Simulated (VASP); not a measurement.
Method: PBE GGA, VASP's PBE PAW potentials (set 64) (plane waves; VASP).

A VASP calculation is set up with these files.

INCAR:
```
! general
SYSTEM = Be2C
PREC   = Accurate
ENCUT  = 600
LREAL  = F   ! projection in real space or not
LASPH  = T

! electronic loop
EDIFF  = 1E-7
NELM   = 100   ! most electronic steps
ALGO   = Normal   ! blocked Davidson

! smearing
ISMEAR = 0   ! Gaussian
SIGMA  = 0.05   ! width (eV)

! functional
GGA    = PE

! ions
IBRION = 2
NSW    = 30   ! most ionic steps
ISIF   = 2   ! forces and stress, cell fixed
EDIFFG = -0.01

! output
LWAVE  = F
LCHARG = F
```

File POSCAR:
```
Be2C
1.0
  0.0000000000   2.1428801935   2.1428801935
  2.1645254480   0.0000000000   2.1428801935
  2.1645254480   2.1428801935   0.0000000000
Be C
2 1
Direct
  0.2500000000   0.2500000000   0.2500000000
  0.7500000000   0.7500000000   0.7500000000
  0.0000000000   0.0000000000   0.0000000000
```

**KPOINTS**
```
Automatic mesh
0
Gamma
8 8 8
0 0 0
```

POTCAR, in this order: Be C (PBE.64 set). Program: vasp_std.

The resulting files:

### OSZICAR
```
       N       E                     dE             d eps       ncg     rms          rms(c)
DAV:   1     0.705489733851E+01    0.70549E+01   -0.45506E+03   944   0.103E+03
DAV:   2    -0.180876905956E+02   -0.25143E+02   -0.23863E+02  1432   0.144E+02
DAV:   3    -0.185744521345E+02   -0.48676E+00   -0.48676E+00  1128   0.189E+01
DAV:   4    -0.185765435954E+02   -0.20915E-02   -0.20915E-02  1544   0.134E+00
DAV:   5    -0.185765458916E+02   -0.22963E-05   -0.22963E-05  1128   0.267E-02    0.540E+00
DAV:   6    -0.175179624642E+02    0.10586E+01   -0.41229E+00  1048   0.115E+01    0.217E+00
DAV:   7    -0.174575558767E+02    0.60407E-01   -0.16383E-01  1296   0.334E+00    0.126E+00
DAV:   8    -0.174480286970E+02    0.95272E-02   -0.10305E-02   992   0.158E+00    0.139E-01
DAV:   9    -0.174480715110E+02   -0.42814E-04   -0.61070E-05  1624   0.773E-02    0.110E-01
DAV:  10    -0.174481126526E+02   -0.41142E-04   -0.11735E-04  1072   0.100E-01    0.109E-02
DAV:  11    -0.174481094098E+02    0.32428E-05   -0.28609E-05  1096   0.308E-02    0.232E-03
DAV:  12    -0.174481093586E+02    0.51217E-07   -0.79869E-07  1208   0.884E-03
   1 F= -.17448109E+02 E0= -.17448109E+02  d E =-.174481E+02
```

File OUTCAR:
```
------------------------ aborting loop because EDIFF is reached ----------------------------------------
  FORCE on cell =-STRESS in cart. coord.  units (eV):
  Direction    XX          YY          ZZ          XY          YZ          ZX
  --------------------------------------------------------------------------------------
  Total        0.0701524      0.7816078      0.7816078      0.0000000      0.0000000     -0.0000000
  in kB        5.6541118     62.9957136     62.9957136      0.0000000      0.0000000     -0.0000000
  external PRESSURE =      43.8818463 kB  Pullay stress =       0.0000000 kB
  volume of cell :       19.88
      direct lattice vectors                 reciprocal lattice vectors
     0.000000000  2.142880193  2.142880193    -0.230997515  0.233330823  0.233330823
     2.164525448  0.000000000  2.142880193     0.230997515 -0.233330823  0.233330823
     2.164525448  2.142880193  0.000000000     0.230997515  0.233330823 -0.233330823
  FREE ENERGIE OF THE ION-ELECTRON SYSTEM (eV)
  ---------------------------------------------------
  free  energy   TOTEN  =       -17.4481093586 eV

  energy  without entropy=      -17.4481093586  energy(sigma->0) =      -17.44810936

 reached required accuracy - stopping structural energy minimisation
```
(Selected blocks of OUTCAR.)

The compound is Be2C in the antifluorite structure. This cell was strained or had an atom moved on purpose.
